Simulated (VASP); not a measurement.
OSZICAR of a VASP run on HgSe (zinc blende):

### OSZICAR
```
       N       E                     dE             d eps       ncg     rms          rms(c)
DAV:   1     0.100545424301E+03    0.10055E+03   -0.73408E+03   520   0.985E+02
DAV:   2    -0.303963900958E+00   -0.10085E+03   -0.96278E+02   590   0.260E+02
DAV:   3    -0.436382305301E+01   -0.40599E+01   -0.40413E+01   630   0.539E+01
DAV:   4    -0.438248626329E+01   -0.18663E-01   -0.18662E-01   575   0.382E+00
DAV:   5    -0.438259386978E+01   -0.10761E-03   -0.10761E-03   605   0.270E-01    0.732E+00
DAV:   6    -0.408660527031E+01    0.29599E+00   -0.62420E-01   757   0.119E+01    0.574E+00
DAV:   7    -0.407746078195E+01    0.91445E-02   -0.12554E-01   560   0.290E+00    0.261E+00
DAV:   8    -0.407676342427E+01    0.69736E-03   -0.15110E-02   550   0.175E+00    0.208E-01
DAV:   9    -0.407660596473E+01    0.15746E-03   -0.21112E-03   610   0.716E-01    0.780E-02
DAV:  10    -0.407660763706E+01   -0.16723E-05   -0.19807E-04   545   0.205E-01    0.325E-02
DAV:  11    -0.407662462625E+01   -0.16989E-04   -0.53477E-05   555   0.838E-02    0.132E-02
DAV:  12    -0.407662228594E+01    0.23403E-05   -0.12659E-05   565   0.544E-02    0.508E-03
DAV:  13    -0.407662258480E+01   -0.29886E-06   -0.17124E-06   471   0.873E-03
   1 F= -.40766226E+01 E0= -.40765863E+01  d E =-.108842E-03
```

**Question.** Which electronic solver shows in the log?

**Answer.** It is blocked Davidson (ALGO = Normal, or the opening steps of other solvers). The INCAR had ALGO = Normal.

**Question.** Can the final energy be trusted as converged?

**Answer.** The calculation finished and met its thresholds. It stopped with EDIFF = 1E-6, NELM = 100 (PBE GGA, plane waves, VASP's PBE PAW potentials (set 64)).

The compound is HgSe in the zinc blende structure. The cell was not relaxed at this level. The run is one of a series of settings (ISMEAR = 1 against the base run), some of them coarse on purpose.
